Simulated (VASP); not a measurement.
Here is the system:

```xyz
4
Lattice="2.9640 0.0000 0.0000 -1.4820 2.5669 0.0000 0.0000 0.0000 5.5712" Properties=species:S:1:pos:R:3 pbc="T T T"
N      0.0000     0.0000     0.0000
N      0.0000     0.0000     2.7856
Nb     0.0000     1.7113     1.3928
Nb     1.4820     0.8556     4.1784
```

Level of theory: SCAN meta-GGA, VASP's PBE PAW potentials (set 64) (plane waves; VASP). Settings: 520 eV cut-off, 13×13×6 Γ-centred mesh, tetrahedra with Blöchl corrections, potentials N Nb_sv.

What does the run give for the energy per atom (σ→0), band gap (over mesh and band path) with the smallest direct gap where there is one?

```yaml
band gap (over mesh and band path): none (metal, semimetal or under 0.01 eV)
energy per atom (σ→0): -22.598 eV/atom
```

The absolute energy has meaning only against runs of the same code, potentials and settings.

The structure comes from a measured NbN entry (P6_3/mmc) of the Crystallography Open Database, whose conditions weren't checked. It was relaxed first.
